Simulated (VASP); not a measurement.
Level of theory: PBE GGA, VASP's PBE PAW potentials (set 64) (plane waves; VASP).

A VASP calculation is set up with these files.

### POSCAR
```
Li3N
1.0
  1.8163155034  -3.1459510067   0.0000000000
  1.8163155034   3.1459510067   0.0000000000
  0.0000000000   0.0000000000   3.8662002627
Li N
3 1
Cart
  1.8163155034   1.0486524329   3.8662002627
  1.8163155034  -1.0486524329   0.0000000000
  0.0000000000   0.0000000000   1.9331001314
  0.0000000000   0.0000000000   0.0000000000
```

**KPOINTS**
```
kpoints
0
Gamma
6 6 6
```

### INCAR
```
SYSTEM=Li3N
PREC=Accurate; ENCUT=600; LREAL=.FALSE.
LASPH=.TRUE.
EDIFF=1E-7; NELM=100; ALGO=Normal
ISMEAR=0; SIGMA=0.05
GGA=PE
IBRION=2; NSW=40; ISIF=3
EDIFFG=-0.01; PSTRESS=50
LWAVE=.FALSE.; LCHARG=.FALSE.
```

POTCAR, in this order: Li_sv N (PBE.64 set). Program: vasp_std.

Energy and stress use the plane-wave basis of the starting cell.

Question: What does the run give for the energy per atom (σ→0), volume per atom, band gap (on the k-mesh)?

Answer: 
```yaml
energy per atom (σ→0): -3.895 eV/atom
band gap (on the k-mesh): 1.13 eV
volume_per_atom: 10.17 Å³/atom
```

File OSZICAR:
```
...
DAV:   2    -0.155788041108E+02    0.95848E-04   -0.99902E-04   764   0.226E-01    0.390E-02
DAV:   3    -0.155787892854E+02    0.14825E-04   -0.60497E-05   769   0.598E-02    0.245E-02
DAV:   4    -0.155787843493E+02    0.49361E-05   -0.12917E-05  1134   0.279E-02    0.586E-03
DAV:   5    -0.155787844142E+02   -0.64915E-07   -0.15609E-06   734   0.136E-02    0.129E-03
DAV:   6    -0.155787833264E+02    0.10878E-05   -0.23615E-07   562   0.522E-03    0.155E-03
DAV:   7    -0.155787836438E+02   -0.31741E-06   -0.78690E-08   347   0.400E-03    0.313E-04
DAV:   8    -0.155787836556E+02   -0.11864E-07   -0.12581E-08   344   0.148E-03
   4 F= -.14308832E+02 E0= -.14308832E+02  d E =-.588782E-01
```

The compound is Li3N in the alpha structure. This run relaxes it under an external pressure of 5 GPa. F and E0 in the last line of OSZICAR therefore include the PV term (they are enthalpies), while the energy per atom above leaves it out. Symmetry was kept, so distortions that lower it aren't found.
